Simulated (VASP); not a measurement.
Method: r2SCAN+rVV10, VASP's PBE PAW potentials (set 64) (plane waves; VASP).

Input for VASP

File KPOINTS:
```
Automatic
0
gamma
5 5 4
```

**INCAR**
```
EDIFF  =  1E-6
BPARAM  =  11.95
PREC  =  Accurate
LUSE_VDW  =  .TRUE.
NELM  =  100   ! most electronic steps
ENCUT  =  520   ! plane-wave cut-off (eV)
ALGO  =  Normal
LWAVE  =  .FALSE.
EDIFFG  =  -0.02
SIGMA  =  0.05   ! width (eV)
LMIXTAU  =  .TRUE.
LMAXMIX  =  4   ! l cut-off of mixed one-centre charges
LCHARG  =  .FALSE.
LREAL  =  .FALSE.   ! projection in real space or not
SYSTEM  =  Te
LASPH  =  .TRUE.
METAGGA  =  R2SCAN
NSW  =  60   ! most ionic steps
ISIF  =  3
CPARAM  =  0.0093
IBRION  =  2   ! conjugate gradients
ISMEAR  =  0
```

**POSCAR**
```
Te
1
    2.2357712394    -3.8724690780     0.0000000000
    2.2357712394     3.8724690780    -0.0000000000
   -0.0000000000     0.0000000000     5.9600926724
Te
3
Direct
  0.0000000000   0.2654100750   0.6666670000
  0.7345899250   0.7345899250   0.0000000000
  0.2654100750   0.0000000000   0.3333330000
```

POTCAR, in this order: Te (PBE.64 set). Program: vasp_std.

The run wrote:

### OUTCAR
```
 ion  position               nearest neighbor table
   1  0.000  0.265  0.667-   2 2.86   3 2.86   2 3.50   2 3.50   3 3.50   3 3.50
   2  0.735  0.735  0.000-   3 2.86   1 2.86   1 3.50   3 3.50   3 3.50   1 3.50
   3  0.265  0.000  0.333-   2 2.86   1 2.86   2 3.50   2 3.50   1 3.50   1 3.50
  LATTYP: Found a hexagonal cell.
 ALAT       =     4.4715422166
 C/A-ratio  =     1.3328941971
 Subroutine PRICEL returns:
 Original cell was already a primitive cell.
 Subroutine GETGRP returns: Found  6 space group operations
The static configuration has the point symmetry C_2 .
 The point group associated with its full space group is D_3 .
The dynamic configuration has the point symmetry C_2 .
 Subroutine INISYM returns: Found  6 space group operations
 Subroutine IBZKPT returns following result:
 Found     17 irreducible k-points:

 Following reciprocal coordinates:
            Coordinates               Weight
  0.000000  0.000000  0.000000      1.000000
  0.200000  0.000000  0.000000      6.000000
  0.400000 -0.000000  0.000000      6.000000
  0.200000  0.200000  0.000000      6.000000
  0.400000  0.200000  0.000000      6.000000
  0.000000  0.000000  0.250000      2.000000
  0.200000  0.000000  0.250000      6.000000
  0.000000  0.200000  0.250000      6.000000
  0.400000 -0.000000  0.250000      6.000000
 -0.000000  0.400000  0.250000      6.000000
  0.200000  0.200000  0.250000     12.000000
  0.400000  0.200000  0.250000     12.000000
  0.000000  0.000000  0.500000      1.000000
  0.200000  0.000000  0.500000      6.000000
  0.400000 -0.000000  0.500000      6.000000
  0.200000  0.200000  0.500000      6.000000
  0.400000  0.200000  0.500000      6.000000
   k-points           NKPTS =     17   k-points in BZ     NKDIM =     17   number of bands    NBANDS=     13
   number of dos      NEDOS =    301   number of ions     NIONS =      3
   total plane-waves  NPLWV =  62208
   dimension x,y,z NGX =    36 NGY =   36 NGZ =   48
   dimension x,y,z NGXF=    72 NGYF=   72 NGZF=   96
   ions per type =               3
   PREC   = accura    normal or accurate (medium, high low for compatibility)
   ISTART =      0    job   : 0-new  1-cont  2-samecut
   ICHARG =      2    charge: 1-file 2-atom 10-const
   ISPIN  =      1    spin polarized calculation?
   LNONCOLLINEAR =      F non collinear calculations
   LSORBIT =      F    spin-orbit coupling
   INIWAV =      1    electr: 0-lowe 1-rand  2-diag
   ENCUT  =  520.0 eV  38.22 Ry    6.18 a.u.   8.31  8.31 11.08*2*pi/ulx,y,z
   NELM   =    100;   NELMIN=  2; NELMDL= -5     # of ELM steps
   EDIFF  = 0.1E-05   stopping-criterion for ELM
   LREAL  =      F    real-space projection
   NLSPLINE    = F    spline interpolate recip. space projectors
   LMAXMIX     =    4 max onsite mixed and CHGCAR
   VOSKOWN=      0    Vosko Wilk Nusair interpolation
   EDIFFG = -.2E-01   stopping-criterion for IOM
   NSW    =     60    number of steps for IOM
   NBLOCK =      1;   KBLOCK =     60    inner block; outer block
   IBRION =      2    ionic relax: 0-MD 1-quasi-New 2-CG
   NFREE  =      1    steps in history (QN), initial steepest desc. (CG)
   ISIF   =      3    stress and relaxation
   ISYM   =      2    0-nonsym 1-usesym 2-fastsym
   TEIN   =    0.0    initial temperature
   TEBEG  =    0.0;   TEEND  =   0.0 temperature during run
   SMASS  =  -3.00    Nose mass-parameter (am)
   PSTRESS=    0.0 pullay stress
   NELECT =      18.0000    total number of electrons
   EFERMI =   0.00;   METHOD = LEGACY
   ISMEAR =     0;   SIGMA  =   0.05  broadening in eV -4-tet -1-fermi 0-gaus
   IALGO  =     38    algorithm
   LDIAG  =      T    sub-space diagonalisation (order eigenvalues)
   IMIX   =      4    mixing-type and parameters
     AMIX     =   0.40;   BMIX     =  1.00
     AMIX_MAG =   1.60;   BMIX_MAG =  1.00
...
```

**OSZICAR**
```
       N       E                     dE             d eps       ncg     rms          rms(c)
DAV:   1     0.105963511120E+02    0.10596E+02   -0.67027E+03   442   0.113E+03
DAV:   2    -0.734645972871E+02   -0.84061E+02   -0.80666E+02   596   0.166E+02
DAV:   3    -0.787454318765E+02   -0.52808E+01   -0.52409E+01   547   0.461E+01
DAV:   4    -0.788246669382E+02   -0.79235E-01   -0.79188E-01   524   0.683E+00
DAV:   5    -0.788261325897E+02   -0.14657E-02   -0.14656E-02   530   0.900E-01    0.997E+00
DAV:   6    -0.765603329519E+02    0.22658E+01   -0.23923E-01   442   0.486E+00    0.746E+00
DAV:   7    -0.743619298755E+02    0.21984E+01   -0.13216E+00   447   0.730E+00    0.524E+00
DAV:   8    -0.756800031314E+02   -0.13181E+01   -0.65554E-01   442   0.629E+00    0.573E-01
DAV:   9    -0.756757591484E+02    0.42440E-02   -0.89212E-02   442   0.257E+00    0.156E-01
DAV:  10    -0.757359166497E+02   -0.60158E-01   -0.16487E-02   452   0.114E+00    0.256E-01
DAV:  11    -0.757350259144E+02    0.89074E-03   -0.25667E-04   512   0.157E-01    0.247E-01
DAV:  12    -0.757348867441E+02    0.13917E-03   -0.48725E-05   477   0.751E-02    0.312E-01
DAV:  13    -0.757377285156E+02   -0.28418E-02   -0.74310E-03   442   0.906E-01    0.120E-01
DAV:  14    -0.757385034562E+02   -0.77494E-03   -0.21917E-04   462   0.127E-01    0.874E-02
DAV:  15    -0.757385086099E+02   -0.51537E-05   -0.33717E-06   535   0.153E-02    0.879E-02
DAV:  16    -0.757386085517E+02   -0.99942E-04   -0.16899E-05   442   0.343E-02    0.609E-02
DAV:  17    -0.757389980588E+02   -0.38951E-03   -0.27122E-04   442   0.149E-01    0.200E-02
DAV:  18    -0.757390025625E+02   -0.45037E-05   -0.15051E-05   452   0.392E-02    0.210E-02
DAV:  19    -0.757390037005E+02   -0.11381E-05   -0.94763E-07   296   0.102E-02    0.211E-02
DAV:  20    -0.757390017707E+02    0.19299E-05   -0.23844E-06   330   0.156E-02    0.198E-02
DAV:  21    -0.757390059105E+02   -0.41398E-05   -0.17952E-06   306   0.135E-02    0.178E-02
DAV:  22    -0.757390061912E+02   -0.28069E-06   -0.36406E-07   221   0.742E-03
   1 F= -.75739006E+02 E0= -.75739006E+02  d E =-.757390E+02
       N       E                     dE             d eps       ncg     rms          rms(c)
DAV:   1    -0.757390552210E+02   -0.49310E-04   -0.33176E-03   447   0.338E-01    0.719E-02
DAV:   2    -0.757390663742E+02   -0.11153E-04   -0.17243E-04   487   0.818E-02    0.313E-02
DAV:   3    -0.757390557213E+02    0.10653E-04   -0.20126E-05   462   0.273E-02    0.158E-02
DAV:   4    -0.757390568662E+02   -0.11449E-05   -0.36649E-06   447   0.131E-02    0.132E-02
DAV:   5    -0.757390566450E+02    0.22123E-06   -0.12915E-06   221   0.123E-02
   2 F= -.75739057E+02 E0= -.75739057E+02  d E =-.504538E-04
```

**OUTCAR**
```
------------------------ aborting loop because EDIFF is reached ----------------------------------------
  FORCE on cell =-STRESS in cart. coord.  units (eV):
  Direction    XX          YY          ZZ          XY          YZ          ZX
  --------------------------------------------------------------------------------------
  Total        0.0319390      0.0319390      0.0370600      0.0000000      0.0000000     -0.0000000
  in kB        0.4964890      0.4964889      0.5760940      0.0000000      0.0000000     -0.0000000
  external PRESSURE =       0.5230240 kB  Pullay stress =       0.0000000 kB
  volume of cell :      103.07
      direct lattice vectors                 reciprocal lattice vectors
     2.235102901 -3.871311482 -0.000000000     0.223703347 -0.129155198  0.000000000
     2.235102901  3.871311482  0.000000000     0.223703347  0.129155198 -0.000000000
     0.000000000  0.000000000  5.955760455    -0.000000000 -0.000000000  0.167904671
 POSITION                                       TOTAL-FORCE (eV/Angst)
 -----------------------------------------------------------------------------------
      0.59267      1.02654      3.97051        -0.003811     -0.006601     -0.000000
      3.28486      0.00000      5.95576         0.007623     -0.000000     -0.000000
      0.59267     -1.02654      1.98525        -0.003811      0.006601      0.000000
 -----------------------------------------------------------------------------------
    total drift:                               -0.000177     -0.000391      0.000013
  FREE ENERGIE OF THE ION-ELECTRON SYSTEM (eV)
  ---------------------------------------------------
  free  energy   TOTEN  =       -75.7390566450 eV

  energy  without entropy=      -75.7390566450  energy(sigma->0) =      -75.73905664

 reached required accuracy - stopping structural energy minimisation
```
(Selected blocks of OUTCAR.)

**CONTCAR**
```
Te
   1.00000000000000
     2.2351029007309609   -3.8713114817400567   -0.0000000000000000
     2.2351029007309609    3.8713114817400567    0.0000000000000000
     0.0000000000000000    0.0000000000000000    5.9557604548659322
  Te
     3
Direct
     0.0000000000000000    0.2651653613143900    0.6666669999999968
     0.7348346386856099    0.7348346386856099    1.0000000000000000
     0.2651653613143900    0.0000000000000000    0.3333330000000032
```

### OUTCAR
```
 val. band max:        5.5667510128   @ k =   0.4000   0.2000   0.5000

 cond. band min:       6.2289666782   @ k =   0.0000   0.0000   0.5000


 Fermi energy:         5.8160090235

 k-point     1 :       0.0000    0.0000    0.0000
  band No.  band energies     occupation
      1      -8.4827      2.00000
      2      -4.9962      2.00000
      3      -4.9962      2.00000
      4       2.4384      2.00000
      5       2.7726      2.00000
      6       2.7726      2.00000
      7       3.9225      2.00000
      8       3.9225      2.00000
      9       4.7996      2.00000
     10       6.7564      0.00000
     11       6.7564      0.00000
     12       7.4273      0.00000
     13      10.9338      0.00000

 k-point     2 :       0.2000    0.0000    0.0000
  band No.  band energies     occupation
      1      -8.2131      2.00000
      2      -5.1030      2.00000
      3      -4.9170      2.00000
      4       1.1484      2.00000
      5       1.8718      2.00000
      6       2.2974      2.00000
      7       4.3575      2.00000
      8       4.6304      2.00000
      9       4.7276      2.00000
     10       6.6570      0.00000
     11       6.8037      0.00000
     12       7.3753      0.00000
     13      10.1389      0.00000

 k-point     3 :       0.4000   -0.0000    0.0000
  band No.  band energies     occupation
      1      -7.5888      2.00000
      2      -5.5806      2.00000
      3      -4.7687      2.00000
      4       0.5733      2.00000
      5       1.1301      2.00000
      6       1.8467      2.00000
      7       2.6178      2.00000
      8       4.5383      2.00000
      9       4.7564      2.00000
     10       6.6804      0.00000
     11       6.8087      0.00000
     12       9.0823      0.00000
     13       9.1857      0.00000

 k-point     4 :       0.2000    0.2000    0.0000
  band No.  band energies     occupation
      1      -7.7494      2.00000
      2      -5.3002      2.00000
      3      -4.9505      2.00000
...
```

Unless said otherwise, spin-orbit coupling is left out, though it shifts the bands of the heavy elements here.

The compound is Te in the trig structure. This run relaxes it. Symmetry was kept, so distortions that lower it aren't found. The start is the result of an earlier pass. The band edges printed are only those on the 5 × 5 × 4 mesh, which misses the H point (1/3, 1/3, 1/2), near which trigonal Te has its gap. The gap read from them is therefore too wide.
